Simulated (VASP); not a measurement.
Method: PBEsol GGA, VASP's PBE PAW potentials (set 64) (plane waves; VASP).

Input for VASP

### INCAR
```
# general
SYSTEM  = NbN
PREC    = Accurate
ENCUT   = 620   # plane-wave cut-off (eV)
LREAL   = .FALSE.
LASPH   = .TRUE.   # aspherical one-centre terms

# electronic loop
EDIFF   = 1E-6
NELM    = 100   # most electronic steps
ALGO    = Normal
LMAXMIX = 4

# smearing
ISMEAR  = 1
SIGMA   = 0.1

# functional
GGA     = PS   # PBEsol

# ions
IBRION  = 2
NSW     = 40
ISIF    = 3
EDIFFG  = -0.02   # ionic stop
PSTRESS = 200   # kbar

# output
LWAVE   = .FALSE.
LCHARG  = .FALSE.
```

File KPOINTS:
```
Automatic
0
G
  14 14 14
0 0 0
```

**POSCAR**
```
NbN
1.0
  0.0000000000   2.1683826158   2.1683826158
  2.1683826158   0.0000000000   2.1683826158
  2.1683826158   2.1683826158   0.0000000000
Nb N
1 1
Cart
  0.0000000000   0.0000000000   0.0000000000
  2.1683826158   2.1683826158   2.1683826158
```

POTCAR, in this order: Nb_sv N (PBE.64 set). Program: vasp_std.

Energy and stress use the plane-wave basis of the starting cell.

**Question.** Predict the energy per atom (σ→0), volume per atom, band gap (on the k-mesh).

**Answer.** 
The energy per atom (σ→0) is -10.919 eV/atom and the band gap (on the k-mesh) is none (metal, semimetal or under 0.01 eV). The volume per atom is 9.95 Å³/atom.

File OSZICAR:
```
...
DAV:   4    -0.218282522265E+02   -0.88627E-02   -0.17786E-02  3558   0.129E+00    0.557E-01
DAV:   5    -0.218362029239E+02   -0.79507E-02   -0.14552E-02  4873   0.681E-01    0.226E-01
DAV:   6    -0.218379567528E+02   -0.17538E-02   -0.18262E-03  4682   0.529E-01    0.156E-01
DAV:   7    -0.218382531479E+02   -0.29640E-03   -0.86060E-04  5131   0.219E-01    0.187E-02
DAV:   8    -0.218382533191E+02   -0.17126E-06   -0.19435E-05  3081   0.442E-02    0.799E-03
DAV:   9    -0.218382550734E+02   -0.17543E-05   -0.17400E-06  2944   0.138E-02    0.419E-03
DAV:  10    -0.218382549414E+02    0.13203E-06   -0.39925E-07  1590   0.884E-03
   3 F= -.19354615E+02 E0= -.19354372E+02  d E =-.162946E-01
```

The compound is NbN in the rock salt structure, the cubic δ form, which competes with hexagonal ones. This run relaxes it under an external pressure of 20 GPa. F and E0 in the last line of OSZICAR include the pressure–volume term, while the energy per atom given above leaves it out. Symmetry was kept, so distortions that lower it aren't found. VASP warned that the highest band is occupied, so more bands are needed.
